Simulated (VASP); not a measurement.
Given:

```xyz
1
Lattice="-1.4315 1.4315 1.4315 1.4315 -1.4315 1.4315 1.4315 1.4315 -1.4315" Properties=species:S:1:pos:R:3 pbc="T T T"
Fe     0.0000     0.0000     0.0000
```

These are PBE GGA, VASP's PBE PAW potentials (set 64) (plane waves; VASP) values and carry that method's errors. Run with 400 eV cut-off, 16×16×16 Γ-centred mesh, first-order Methfessel-Paxton smearing of 0.10 eV, potentials Fe.

Energy and stress use the plane-wave basis of the starting cell. The run has a spin-polarised start.

Problem. The ions, cell shape and volume are relaxed. What does this cell relax into?

Solution. 
```xyz
1
Lattice="-1.4155 1.4155 1.4155 1.4155 -1.4155 1.4155 1.4155 1.4155 -1.4155" Properties=species:S:1:pos:R:3 pbc="T T T"
Fe     0.0000     0.0000     0.0000
```
Space group Im-3m (229), at a tolerance of 0.03 Å. The cell ends with 2.21 μB, on the sites 2.21 μB.

Problem. How do energy and volume change from the first to the last step?

Solution. The energy (σ→0) changes by -7.0 meV/atom and the volume by -3.3 %, in 3 ionic steps.

| step | E(σ→0) (eV) | max force (eV/Å) | pressure (GPa) | volume (Å³) |
|---|---|---|---|---|
| 1 | -8.2346 | 0.000 | -5.87 | 11.73 |
| 2 | -8.2366 | 0.000 | 5.12 | 11.02 |
| 3 | -8.2416 | 0.000 | -0.02 | 11.34 |

The structure comes from a computed database's Fe entry (Im-3m); how it stands against other phases isn't given here. This run relaxes it. Symmetry was kept, so distortions that lower it aren't found.
